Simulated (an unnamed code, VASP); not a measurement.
# MoSeS in two plane-wave programs, part 2 of 2

Wanted: the spread between two codes on one cell, functional and k mesh. The cell is taken from a series of runs on this material, whose earlier steps may have relaxed, scaled, displaced or heated it; both programs get it as it stands.

VASP 6.6.1 and the unnamed code.

So far: The starting structure; the unnamed code: single point, LDA; VASP: single point, LDA; Comparison; Further runs.

## Step 6: VASP: single point, LDA, spin-orbit coupling

Level of this step: LDA, spin-orbit coupling, no spin polarisation; plane waves and PAW (Mo_sv, S, Se) (VASP).

With cell and atoms fixed, the geometry can't cause a difference; cores, projectors, grids and the points listed under the comparison can.

INCAR reads:

```
SYSTEM = MoSeS
PREC = Accurate
ENCUT = 400
EDIFF = 1E-06
NELM = 200
ISMEAR = 0
SIGMA = 0.01
LREAL = .FALSE.
ALGO = Normal
GGA = PW92
LNONCOLLINEAR = .TRUE.
MAGMOM = 0 0 0 0 0 0 0 0 0
NBANDS = 38
GGA_COMPAT = .FALSE.
LASPH = .TRUE.
LSORBIT = .TRUE.
LMAXMIX = 4
LORBIT = 11
LWAVE = .FALSE.
LCHARG = .FALSE.
ISIF = 2
LDIPOL = .TRUE.
IDIPOL = 3
DIPOL = 0.5 0.5 0.501
LVHAR = .TRUE.
EFERMI = MIDGAP
NELMDL = -8
KPAR = 2
```

POSCAR reads:

```
MoSeS
1.0
    3.1812611196      0.0000000000      0.0000000000
   -1.5906305598      2.7550529456      0.0000000000
    0.0000000000      0.0000000000     29.6000000000
Mo S Se
1 1 1
Direct
    0.3333333333      0.6666666667      0.5028910740
    0.6666666666      0.3333333334      0.5542045158
    0.6666666666      0.3333333334      0.4457954842
```

KPOINTS reads:

```
Automatic mesh
0
Gamma
9 9 1
0 0 0
```

PAW data sets: Mo_sv, S and Se (LDA family, release 64).

Launch:

```bash
$ mpirun -np 2 vasp_ncl
```

Numbers of over 12 decimals in the logs are rounded to 6 here.

Log:

```text
[banner, memory and clock lines left out]
running    2 mpi-ranks, on    1 nodes
[...]
[... a notice as in an earlier step ...]

 LDA part: xc-table for (Slater(with rela. corr.)+PW92), standard interpolation
 POSCAR, INCAR and KPOINTS ok, starting setup
[...]
entering main loop
       N       E                     dE             d eps       ncg     rms          rms(c)
DAV:   1     0.190765683405E+03    0.19077E+03   -0.10941E+04  1836   0.840E+02
DAV:   2    -0.711316399842E+01   -0.19788E+03   -0.19009E+03  2012   0.233E+02
DAV:   3    -0.243686950610E+02   -0.17256E+02   -0.17058E+02  1850   0.649E+01
DAV:   4    -0.247714461716E+02   -0.40275E+00   -0.39989E+00  1780   0.107E+01
[...]
DAV:  27    -0.235306789989E+02   -0.16609E-05   -0.31526E-08  1098   0.680E-04    0.978E-05
DAV:  28    -0.235306802242E+02   -0.12254E-05   -0.23309E-08  1048   0.503E-04    0.186E-04
DAV:  29    -0.235306805931E+02   -0.36882E-06   -0.49414E-09  1004   0.282E-04
   1 F= -.23530681E+02 E0= -.23530681E+02  d E =0.000000E+00  mag=    -0.0000    -0.0000    -0.0000
```

From OUTCAR (step 6):

```text
  Total        0.0141376      0.0141376      0.0297024      0.0000000      0.0000000     -0.0000000
  in kB        0.0873106      0.0873106      0.1834348      0.0000000      0.0000000     -0.0000000
  external PRESSURE =       0.1193520 kB  Pullay stress =       0.0000000 kB

 POSITION                                       TOTAL-FORCE (eV/Angst)
 -----------------------------------------------------------------------------------
     -0.00000      1.83670     14.88558        -0.000000      0.000000      0.069901
      1.59063      0.91835     16.40445         0.000000     -0.000000      0.002601
      1.59063      0.91835     13.19555         0.000000     -0.000000     -0.072502
 -----------------------------------------------------------------------------------
    total drift:                                0.000000     -0.000000     -0.000896

  FREE ENERGIE OF THE ION-ELECTRON SYSTEM (eV)
  ---------------------------------------------------
  free  energy   TOTEN  =       -23.5306805931 eV

  energy  without entropy=      -23.5306805931  energy(sigma->0) =      -23.53068059

 magnetization (x)
# of ion       s       p       d       tot
------------------------------------------
    1        0.000   0.000   0.000   0.000
    2        0.000   0.000   0.000   0.000
    3        0.000   0.000   0.000   0.000
--------------------------------------------------
tot          0.000   0.000   0.000   0.000

 magnetization (y)
# of ion       s       p       d       tot
------------------------------------------
    1        0.000   0.000   0.000   0.000
    2        0.000  -0.000   0.000  -0.000
    3        0.000   0.000   0.000   0.000
--------------------------------------------------
tot          0.000  -0.000   0.000   0.000

 magnetization (z)
# of ion       s       p       d       tot
------------------------------------------
    1        0.000   0.000  -0.000  -0.000
    2        0.000   0.000   0.000   0.000
    3        0.000   0.000  -0.000   0.000
--------------------------------------------------
tot          0.000   0.000  -0.000  -0.000

[... 1 part as in an earlier step ...]

[... 2 further parts left out ...]
[key lines of the parts left out:]
E-fermi :  -2.2880
```

## Step 7: unnamed code: single point, LDA, spin-orbit coupling

The same cell, functional (in two slightly different forms) and mesh now go to the unnamed code, which takes its cutoff from its data sets.

The cell is taken from a series of runs on this material, whose earlier steps may have relaxed, scaled, displaced or heated it; both programs get it as it stands.

input.yaml reads:

```yaml
crystal:
  lattice:
    - [3.1812611196, 0.0, 0.0]
    - [-1.5906305598, 2.7550529456, 0.0]
    - [0.0, 0.0, 29.6]
  atoms:
    - { symbol: Mo, position: [0.3333333333, 0.6666666667, 0.502891074] }
    - { symbol: S, position: [0.6666666667, 0.3333333333, 0.5542045158] }
    - { symbol: Se, position: [0.6666666667, 0.3333333333, 0.4457954842] }
  periodic: [true, true, false]
kpoints:
  mp_grid: { grid: [9, 9, 1] }
  band_path:
    path: [[0.0, 0.0, 0.0], [0.5, 0.0, 0.0], [0.3333333333, 0.3333333333, 0.0]]
    npoints: 1
hamiltonian:
  xc: lda
  pseudopotentials: { kind: paw_fr, paw: { folder: soft_1 }, xc_functional: pbe }
scf:
  occupations: { method: fixed }
  n_extra_bands: 10
magnetization:
  noncollinear: true
  spin_orbit: true
output:
  eigenvalues: true
  forces: true
  stress: true
```

Launch:

```bash
$ dft run input.yaml --threads 2 --pin off --max-ram 92160MiB --backend cuda --events-out ev --progress --plain --runs-dir out --devices 1 --max-vram 13GiB
```

Log:

```text
[...]
GPUs: using 1 of 1 available (devices: 1).
[...]
non-collinear run that drives no moment, with spin-orbit: no starting moment large enough to seed its density (crystal.atoms[].spin), no starting occupations that ask for one, no magnetisation constraint and no magnetic field, so the semilocal B_xc is pinned to zero
[...]
k-point 1: bands = [... 32 lower, -6.9755, -6.8605, -6.0366, -6.0058, -3.2603, -3.2470, -3.0945, -3.0730, ... 6 higher]
  k-point 2: bands = [... 32 lower, -7.1775, -7.1202, -6.4368, -6.4169, -3.8907, -3.8687, -3.2645, -3.2583, ... 6 higher]
  k-point 11: bands = [... 32 lower, -8.0227, -8.0007, -5.9643, -5.7962, -4.1357, -4.1216, -3.0276, -3.0142, ... 6 higher]
[key lines of the parts left out:]
SCF converged after 11 iterations
Magnetization: |M| = 0.0000 μB,  M = (+0.0000, +0.0000, +0.0000) μB
Free energy (F): -11099.402084 eV
Fermi energy:    -5.796230 eV
P = ½ c Tr σ = 0.0093 N/m
```

Wall time 11 s (1 × NVIDIA H100 80GB HBM3 (shared by up to 6 runs) with 2 threads of AMD EPYC 7R13 (Zen 3), shared host); peak memory 1 GiB.

## Step 8: Side by side

What differs besides the data sets and the points named for the pairs above, as far as they apply: spin-orbit coupling enters by fully relativistic files in the unnamed code and inside the spheres in VASP; fixed occupations in the unnamed code, narrow Gaussian smearing in VASP; the data sets hold 36 valence electrons in the unnamed code (on its PAW fully relativistic soft_1 files) and 26 in VASP. Total energies have different zeros and are not compared.

The two programs side by side:

| quantity | unnamed code | VASP | difference |
| --- | --- | --- | --- |
| gap on the k mesh (eV) | 1.661 | 1.664 | -0.003 |

Forces (eV/Å; atoms numbered as in POSCAR):

| atom | unnamed code x, y, z | VASP x, y, z |
| --- | --- | --- |
| Mo1 | 0.000, 0.000, 0.005 | 0.000, 0.000, 0.070 |
| S2 | 0.000, 0.000, -0.001 | 0.000, 0.000, 0.003 |
| Se3 | 0.000, 0.000, -0.005 | 0.000, 0.000, -0.073 |

The forces differ by 31 meV/Å r.m.s., where the r.m.s. force is 0.002 eV/Å in the unnamed code and 0.034 eV/Å in VASP: the atoms lie near their places of rest in the unnamed code, so a percentage would say little (all taken over all components). A gap on the mesh is an upper bound, since the band edges may lie between its points. Where the cell holds vacuum, a pressure given here is an average over it and none of the material.

## Step 9: What came out

```yaml
r_m_s_force_difference_single_point_lda: 30 meV/Å
r_m_s_force_difference_single_point_lda_spin_orbit_coupling: 31 meV/Å
```

The r.m.s. force difference is 31 meV/Å (single point, LDA, spin-orbit coupling), beyond the 12 meV/Å picked in this series as the mark of a large difference. The data sets hold unlike numbers of valence electrons (36 in the unnamed code and 26 in VASP), so part of the differences may come from the potentials. Single point, LDA, VASP with the data sets Mo, S and Se_sv_GW and a cutoff of 620 eV: the difference in gap on the k mesh goes from -0.0036 to -2.0e-4 eV. What causes the difference of the single point, LDA, spin-orbit coupling pair stays open here. Such differences can come from data sets, numerical settings and the points named under the comparisons, not from the functional's error against experiment.

[Lines on the potential files, build, host, timing and source positions are cut from VASP's logs without a mark.]

[Logs are printed without paths, hosts, clocks, repeated set-up lines and the standing remarks that a program may print on its own settings, such as how far it seeks lower states.]

[Hosts, paths, dates, database ids (printed as entryN), source tags and the programs' standing remarks are cut or masked in the printed files.]

[VASP runs that did not converge can be left out without a line of their own.]
